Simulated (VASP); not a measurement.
Output of a VASP run:

File OUTCAR:
```
 ion  position               nearest neighbor table
   1  0.000  0.000  0.000-   2 2.81   2 2.81   2 2.81   2 2.81
   2  0.250  0.250  0.250-   1 2.81   1 2.81   1 2.81   1 2.81
  LATTYP: Found a face centered cubic cell.
 ALAT       =     6.4890000000
 Subroutine PRICEL returns:
 Original cell was already a primitive cell.
 Subroutine GETGRP returns: Found 48 space group operations
The static configuration has the point symmetry T_d .
 The point group associated with its full space group is O_h .
The dynamic configuration has the point symmetry T_d .
 Subroutine INISYM returns: Found 48 space group operations
 Subroutine IBZKPT returns following result:
 Found     16 irreducible k-points:

 Following reciprocal coordinates:
            Coordinates               Weight
  0.000000  0.000000  0.000000      1.000000
  0.166667  0.000000  0.000000      8.000000
  0.333333  0.000000  0.000000      8.000000
  0.500000  0.000000  0.000000      4.000000
  0.166667  0.166667  0.000000      6.000000
  0.333333  0.166667  0.000000     24.000000
  0.500000  0.166667  0.000000     24.000000
 -0.333333  0.166667  0.000000     24.000000
 -0.166667  0.166667  0.000000     12.000000
  0.333333  0.333333  0.000000      6.000000
  0.500000  0.333333  0.000000     24.000000
 -0.333333  0.333333  0.000000     12.000000
  0.500000  0.500000  0.000000      3.000000
  0.500000  0.333333  0.166667     24.000000
 -0.333333  0.333333  0.166667     24.000000
 -0.333333  0.500000  0.166667     12.000000
   k-points           NKPTS =     16   k-points in BZ     NKDIM =     16   number of bands    NBANDS=     18
   number of dos      NEDOS =    301   number of ions     NIONS =      2
   total plane-waves  NPLWV =  46656
   dimension x,y,z NGX =    36 NGY =   36 NGZ =   36
   dimension x,y,z NGXF=    72 NGYF=   72 NGZF=   72
   ions per type =               2
   PREC   = accura    normal or accurate (medium, high low for compatibility)
   ISTART =      0    job   : 0-new  1-cont  2-samecut
   ICHARG =      2    charge: 1-file 2-atom 10-const
   ISPIN  =      1    spin polarized calculation?
   LNONCOLLINEAR =      F non collinear calculations
   LSORBIT =      F    spin-orbit coupling
   INIWAV =      1    electr: 0-lowe 1-rand  2-diag
   ENCUT  =  520.0 eV  38.22 Ry    6.18 a.u.   8.53  8.53  8.53*2*pi/ulx,y,z
   NELM   =    100;   NELMIN=  2; NELMDL= -5     # of ELM steps
   EDIFF  = 0.1E-05   stopping-criterion for ELM
   LREAL  =      F    real-space projection
   NLSPLINE    = F    spline interpolate recip. space projectors
   LMAXMIX     =    4 max onsite mixed and CHGCAR
   VOSKOWN=      0    Vosko Wilk Nusair interpolation
   EDIFFG = -.1E-01   stopping-criterion for IOM
   NSW    =     60    number of steps for IOM
   NBLOCK =      1;   KBLOCK =     60    inner block; outer block
   IBRION =      2    ionic relax: 0-MD 1-quasi-New 2-CG
   NFREE  =      1    steps in history (QN), initial steepest desc. (CG)
   ISIF   =      3    stress and relaxation
   ISYM   =      2    0-nonsym 1-usesym 2-fastsym
   TEIN   =    0.0    initial temperature
   TEBEG  =    0.0;   TEEND  =   0.0 temperature during run
   SMASS  =  -3.00    Nose mass-parameter (am)
   PSTRESS=    0.0 pullay stress
   NELECT =      28.0000    total number of electrons
   EFERMI =   0.00;   METHOD = LEGACY
   ISMEAR =     0;   SIGMA  =   0.05  broadening in eV -4-tet -1-fermi 0-gaus
   IALGO  =     38    algorithm
   LDIAG  =      T    sub-space diagonalisation (order eigenvalues)
   IMIX   =      4    mixing-type and parameters
     AMIX     =   0.40;   BMIX     =  1.00
     AMIX_MAG =   1.60;   BMIX_MAG =  1.00
     AMIN     =   0.10
   GGA     = PE    functional components
   VOSKOWN =     0    Vosko Wilk Nusair interpolation
   LHFCALC =     F    Hartree Fock is set to
   LHFONE  =     F    Hartree Fock one center treatment
   AEXX    =    0.0000 exact exchange contribution
   IVDW    =    13    specifies the selected vdW correction
   LEPSILON=     F    determine dielectric tensor
...
```

### OSZICAR
```
...
DAV:   5    -0.767001222624E+01   -0.21216E-01   -0.21213E-01   766   0.485E+00    0.326E+00
DAV:   6    -0.762659055117E+01    0.43422E-01   -0.29970E-02   678   0.239E+00    0.192E+00
DAV:   7    -0.760557806750E+01    0.21012E-01   -0.53276E-02   640   0.258E+00    0.173E-01
DAV:   8    -0.760747123268E+01   -0.18932E-02   -0.55084E-03   608   0.936E-01    0.595E-02
DAV:   9    -0.760788847836E+01   -0.41725E-03   -0.60471E-04   672   0.172E-01    0.165E-02
DAV:  10    -0.760790076491E+01   -0.12287E-04   -0.35643E-05   666   0.565E-02    0.585E-03
DAV:  11    -0.760790511285E+01   -0.43479E-05   -0.85656E-06   464   0.209E-02    0.177E-03
DAV:  12    -0.760790520025E+01   -0.87398E-07   -0.31642E-07   392   0.782E-03
   1 F= -.82862025E+01 E0= -.82859350E+01  d E =-.828620E+01
       N       E                     dE             d eps       ncg     rms          rms(c)
DAV:   1    -0.833038920464E+01   -0.72248E+00   -0.15964E+01   634   0.736E+01    0.434E+00
DAV:   2    -0.779217010942E+01    0.53822E+00   -0.91262E-01   728   0.168E+01    0.199E+00
DAV:   3    -0.765926602088E+01    0.13290E+00   -0.43097E-01   750   0.108E+01    0.272E-01
DAV:   4    -0.765293835082E+01    0.63277E-02   -0.21126E-02   734   0.199E+00    0.878E-02
DAV:   5    -0.765233051487E+01    0.60784E-03   -0.10276E-03   740   0.486E-01    0.362E-02
DAV:   6    -0.765224732069E+01    0.83194E-04   -0.16111E-04   592   0.153E-01    0.863E-03
DAV:   7    -0.765224693125E+01    0.38944E-06   -0.95949E-06   794   0.339E-02
   2 F= -.82961278E+01 E0= -.82958666E+01  d E =-.992527E-02
       N       E                     dE             d eps       ncg     rms          rms(c)
DAV:   1    -0.769257229030E+01   -0.40325E-01   -0.10484E+00   636   0.175E+01    0.117E+00
DAV:   2    -0.765401760301E+01    0.38555E-01   -0.69655E-02   722   0.459E+00    0.521E-01
DAV:   3    -0.764521202238E+01    0.88056E-02   -0.26889E-02   742   0.272E+00    0.768E-02
DAV:   4    -0.764480335414E+01    0.40867E-03   -0.10870E-03   618   0.427E-01    0.188E-02
DAV:   5    -0.764478430342E+01    0.19051E-04   -0.55476E-05   764   0.786E-02    0.921E-03
DAV:   6    -0.764478456156E+01   -0.25814E-06   -0.70780E-06   604   0.345E-02
   3 F= -.82975524E+01 E0= -.82972912E+01  d E =-.113499E-01
       N       E                     dE             d eps       ncg     rms          rms(c)
DAV:   1    -0.764673586806E+01   -0.19516E-02   -0.17957E-02   632   0.233E+00    0.151E-01
DAV:   2    -0.764609271524E+01    0.64315E-03   -0.11512E-03   722   0.591E-01    0.681E-02
DAV:   3    -0.764593778895E+01    0.15493E-03   -0.46844E-04   742   0.360E-01    0.977E-03
DAV:   4    -0.764592467571E+01    0.13113E-04   -0.19560E-05   654   0.581E-02    0.256E-03
DAV:   5    -0.764592313636E+01    0.15394E-05   -0.59505E-07   302   0.114E-02    0.115E-03
DAV:   6    -0.764592229917E+01    0.83719E-06   -0.39741E-07   288   0.950E-03
   4 F= -.82975252E+01 E0= -.82972640E+01  d E =-.113227E-01
       N       E                     dE             d eps       ncg     rms          rms(c)
DAV:   1    -0.764556950549E+01    0.35363E-03   -0.41743E-03   632   0.112E+00    0.730E-02
DAV:   2    -0.764541535154E+01    0.15415E-03   -0.26888E-04   722   0.286E-01    0.328E-02
DAV:   3    -0.764538110387E+01    0.34248E-04   -0.10802E-04   742   0.173E-01    0.477E-03
DAV:   4    -0.764538192973E+01   -0.82586E-06   -0.42298E-06   494   0.276E-02
   5 F= -.82975444E+01 E0= -.82972831E+01  d E =-.113419E-01
```

OUTCAR:
```
------------------------ aborting loop because EDIFF is reached ----------------------------------------
  Edisp (eV):   -0.65216
  FORCE on cell =-STRESS in cart. coord.  units (eV):
  Direction    XX          YY          ZZ          XY          YZ          ZX
  --------------------------------------------------------------------------------------
  Total      -0.01560    -0.01560    -0.01560     0.00000     0.00000     0.00000
  in kB      -0.35302    -0.35302    -0.35302     0.00000     0.00000     0.00000
  external pressure =       -0.35 kB  Pullay stress =        0.00 kB
  volume of cell :       70.81
      direct lattice vectors                 reciprocal lattice vectors
     0.000000000  3.283632084  3.283632084    -0.152270409  0.152270409  0.152270409
     3.283632084  0.000000000  3.283632084     0.152270409 -0.152270409  0.152270409
     3.283632084  3.283632084  0.000000000     0.152270409  0.152270409 -0.152270409
 POSITION                                       TOTAL-FORCE (eV/Angst)
 -----------------------------------------------------------------------------------
      0.00000      0.00000      0.00000         0.000000      0.000000      0.000000
      1.64182      1.64182      1.64182        -0.000000     -0.000000     -0.000000
 -----------------------------------------------------------------------------------
    total drift:                                0.000000      0.000000      0.000000
  FREE ENERGIE OF THE ION-ELECTRON SYSTEM (eV)
  ---------------------------------------------------
  free  energy   TOTEN  =        -8.2975443546 eV

  energy  without entropy=       -8.2970219320  energy(sigma->0) =       -8.29728314

 reached required accuracy - stopping structural energy minimisation
```
(Selected blocks of OUTCAR.)

POSCAR:
```
Sn
1
    0.0000000000     3.2445000000     3.2445000000
    3.2445000000     0.0000000000     3.2445000000
    3.2445000000     3.2445000000     0.0000000000
Sn
2
Direct
  0.0000000000   0.0000000000   0.0000000000
  0.2500000000   0.2500000000   0.2500000000
```

Task: Reconstruct the remaining input files.

Result: One answer among several that fit: the input of the run itself, PBE GGA with D4 dispersion, plane waves, VASP's PBE PAW potentials (set 64).

INCAR:
```
SYSTEM = Sn
PREC = Accurate; ENCUT = 520; LREAL = .FALSE.
LASPH = .TRUE.
EDIFF = 1E-6; NELM = 100; ALGO = Normal
LMAXMIX = 4
ISMEAR = 0; SIGMA = 0.05
GGA = PE; IVDW = 13
IBRION = 2; NSW = 60; ISIF = 3
EDIFFG = -0.01
LWAVE = .FALSE.; LCHARG = .FALSE.
```

KPOINTS:
```
Regular mesh
0
gamma
  6 6 6
0 0 0
```

POTCAR, in this order: Sn_d (PBE.64 set). Program: vasp_std.

Energy and stress use the plane-wave basis of the starting cell.

The solid is elemental Sn in the diamond structure, grey tin, stable below 13 °C. This run relaxes it. Symmetry was kept, so distortions that lower it aren't found.
